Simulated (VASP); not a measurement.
A convergence study with VASP on C (graphite): one setting is varied, all else stays as given below, so the limit is that of these other settings. The cell's lengths are 1 % over those of the tabulated start and one atom is moved, so it is off equilibrium.

```xyz
4
Lattice="1.2423 -2.1517 0.0000 1.2423 2.1517 0.0000 0.0000 0.0000 6.7771" Properties=species:S:1:pos:R:3 pbc="T T T"
C      0.0000     0.0000     1.6943
C      0.0000     0.0000     5.0828
C      1.2423     0.7172     1.6943
C      1.3029    -0.7172     5.0828
```

All values below come from PBEsol GGA, VASP's PBE PAW potentials (set 64) (plane waves; VASP). The tightest run used: 1000 eV cut-off, 16×16×5 Γ-centred mesh, first-order Methfessel-Paxton smearing of 0.10 eV, potentials C.

| setting | E (eV/atom) | pressure (GPa) | largest force (eV/Å) | plane waves |
|---|---|---|---|---|
| ENCUT = 250 | -9.6133 | -42.36 | 3.088 | 342 |
| ENCUT = 350 | -9.6336 | -13.12 | 3.171 | 551 |
| ENCUT = 450 | -9.6157 | -7.03 | 3.109 | 821 |
| ENCUT = 550 | -9.6140 | -6.70 | 3.108 | 1076 |

### Question
These are the cheaper rows. Estimate the results at ENCUT = 1000, and how far the last row shown lies from them.

### Answer

```tsv
quantity	tightest run	last row shown is off by
E (eV/atom)	-9.6223	0.0083
pressure (GPa)	-6.82	0.12
largest force (eV/Å)	3.107	0.000
```

The compound is C in the graphite structure. The cell was not relaxed at this level.
